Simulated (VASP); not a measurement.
Level of theory: RPBE GGA, VASP's PBE PAW potentials (set 64) (plane waves; VASP 6.6.1).

VASP ran on this input.

### KPOINTS
```
k-points along high-symmetry lines
10
Line-mode
Reciprocal
  0.000000   0.000000   0.000000 ! GAMMA
 -0.000000   0.500000   0.000000 ! M

 -0.000000   0.500000   0.000000 ! M
 -0.333333   0.666667   0.000000 ! K

 -0.333333   0.666667   0.000000 ! K
  0.000000   0.000000   0.000000 ! GAMMA

  0.000000   0.000000   0.000000 ! GAMMA
  0.000000   0.000000   0.500000 ! A

  0.000000   0.000000   0.500000 ! A
 -0.000000   0.500000   0.500000 ! L

 -0.000000   0.500000   0.500000 ! L
 -0.333333   0.666667   0.500000 ! H

 -0.333333   0.666667   0.500000 ! H
  0.000000   0.000000   0.500000 ! A

 -0.000000   0.500000   0.500000 ! L
 -0.000000   0.500000   0.000000 ! M

 -0.333333   0.666667   0.500000 ! H
 -0.333333   0.666667   0.000000 ! K
```

INCAR:
```
LCHARG  =  .FALSE.
ALGO  =  Normal
LASPH  =  .TRUE.
ICHARG  =  11   # fixed density
ISPIN  =  2   # spin-polarised
LMAXMIX  =  4   # l cut-off of mixed one-centre charges
SIGMA  =  0.05   # width (eV)
ENCUT  =  520   # plane-wave cut-off (eV)
PREC  =  Accurate
EDIFF  =  1E-7   # SCF stop (eV)
NELM  =  100   # most electronic steps
SYSTEM  =  MnSb
LORBIT  =  11
GGA  =  RP   # RPBE
MAGMOM  =  2*3.5 2*-0.1
LREAL  =  .FALSE.   # projection in real space or not
LWAVE  =  .FALSE.
ISMEAR  =  0
```

### POSCAR
```
MnSb
1
    2.0842248331    -3.6099833901    -0.0000000000
    2.0842248331     3.6099833901     0.0000000000
    0.0000000000     0.0000000000     5.6940722738
Mn Sb
2 2
Direct
  0.0000000000   0.0000000000   0.5000000000
  0.0000000000   0.0000000000   0.0000000000
  0.3333330000   0.6666670000   0.2500000000
  0.6666670000   0.3333330000   0.7500000000
```

POTCAR, in this order: Mn_pv Sb (PBE.64 set). Program: vasp_std. Read from the step before: CHGCAR.

Output of the run:

File OUTCAR:
```
 ion  position               nearest neighbor table
   1  0.000  0.000  0.500-   3 2.80   4 2.80   4 2.80   3 2.80   4 2.80   3 2.80   2 2.85   2 2.85
  LATTYP: Found a hexagonal cell.
 ALAT       =     4.1684497396
 C/A-ratio  =     1.3659927862
 Subroutine PRICEL returns:
 Original cell was already a primitive cell.
 Subroutine GETGRP returns: Found 24 space group operations
The static configuration has the point symmetry D_3d.
 The point group associated with its full space group is D_6h.
The dynamic configuration has the point symmetry D_3d.
The overall configuration has the point symmetry D_3d.
 Subroutine INISYM returns: Found 24 space group operations
   k-points           NKPTS =     90   k-points in BZ     NKDIM =     90   number of bands    NBANDS=     25
   number of dos      NEDOS =    301   number of ions     NIONS =      4
   total plane-waves  NPLWV =  43008
   dimension x,y,z NGX =    32 NGY =   32 NGZ =   42
   dimension x,y,z NGXF=    64 NGYF=   64 NGZF=   84
   ions per type =               2   2
   PREC   = accura    normal or accurate (medium, high low for compatibility)
   ISTART =      0    job   : 0-new  1-cont  2-samecut
   ICHARG =     11    charge: 1-file 2-atom 10-const
   ISPIN  =      2    spin polarized calculation?
   LNONCOLLINEAR =      F non collinear calculations
   LSORBIT =      F    spin-orbit coupling
...
```

OSZICAR:
```
       N       E                     dE             d eps       ncg     rms          rms(c)
DAV:   1     0.296019489910E+03    0.29602E+03   -0.19690E+04 10408   0.143E+03
DAV:   2    -0.991298290114E+01   -0.30593E+03   -0.29600E+03  9429   0.386E+02
DAV:   3    -0.240641050353E+02   -0.14151E+02   -0.13558E+02 10940   0.911E+01
DAV:   4    -0.243732998505E+02   -0.30919E+00   -0.30788E+00  9797   0.126E+01
DAV:   5    -0.243803286894E+02   -0.70288E-02   -0.70280E-02 10340   0.221E+00
DAV:   6    -0.243806622503E+02   -0.33356E-03   -0.33356E-03 10604   0.437E-01
DAV:   7    -0.243806746279E+02   -0.12378E-04   -0.12379E-04 11051   0.701E-02
DAV:   8    -0.243806748455E+02   -0.21759E-06   -0.21685E-06 10538   0.872E-03
DAV:   9    -0.243806748491E+02   -0.35780E-08   -0.36274E-08  6047   0.126E-03
   1 F= -.24380675E+02 E0= -.24379448E+02  d E =-.245462E-02  mag=     6.8025
```

OUTCAR:
```



 magnetization (x)

# of ion       s       p       d       tot
------------------------------------------
    1        0.038   0.030   3.338   3.405
    2        0.038   0.030   3.338   3.405
    3        0.018  -0.141   0.006  -0.116
    4        0.018  -0.141   0.006  -0.116
--------------------------------------------------
tot          0.112  -0.222   6.688   6.577
```
(Selected blocks of OUTCAR.)

**OUTCAR**
```
 val. band max:        8.1169831878   @ k =  -0.2963   0.6481   0.0000

 cond. band min:       8.1316173288   @ k =   0.0000   0.0556   0.0000



 spin component 1

 k-point     1 :       0.0000    0.0000    0.0000
  band No.  band energies     occupation
      1     -42.2295      1.00000
      2     -42.2295      1.00000
      3     -42.2207      1.00000
      4     -42.2207      1.00000
      5     -41.9925      1.00000
      6     -41.8998      1.00000
      7      -3.7047      1.00000
      8      -0.5843      1.00000
      9       2.2653      1.00000
     10       3.8887      1.00000
     11       3.8887      1.00000
     12       4.5232      1.00000
     13       4.8251      1.00000
     14       4.8251      1.00000
     15       5.1636      1.00000
     16       5.1636      1.00000
     17       5.9387      1.00000
     18       5.9387      1.00000
     19       7.3606      1.00000
     20       8.2616      0.00002
     21       8.2616      0.00002
     22      10.0232      0.00000
     23      10.0232      0.00000
     24      10.5948      0.00000
     25      10.7498      0.00000

 k-point     2 :       0.0000    0.0556    0.0000
  band No.  band energies     occupation
      1     -42.2295      1.00000
      2     -42.2295      1.00000
      3     -42.2207      1.00000
      4     -42.2207      1.00000
      5     -41.9925      1.00000
      6     -41.8998      1.00000
      7      -3.6722      1.00000
      8      -0.5864      1.00000
      9       2.3035      1.00000
     10       3.8955      1.00000
     11       3.8986      1.00000
     12       4.5158      1.00000
     13       4.8081      1.00000
     14       4.8150      1.00000
     15       5.1457      1.00000
     16       5.1711      1.00000
     17       5.9328      1.00000
     18       5.9385      1.00000
     19       7.3511      1.00000
     20       7.9563      1.00000
     21       8.1419      0.24636
     22       9.7299      0.00000
...
```

The density is held fixed in this step, so its total energy and stress have no physical meaning. The printed moments and occupations are sums over the k-points of the band path, not over a regular mesh, so they aren't the converged moments of the crystal. The compound is a metal here: the "val. band max" and "cond. band min" lines only give the levels next to the Fermi level on this path, not a band gap. Unless said otherwise, spin-orbit coupling is left out, though it shifts the bands of the heavy elements here.

The compound is MnSb in the NiAs type structure. It was relaxed first.
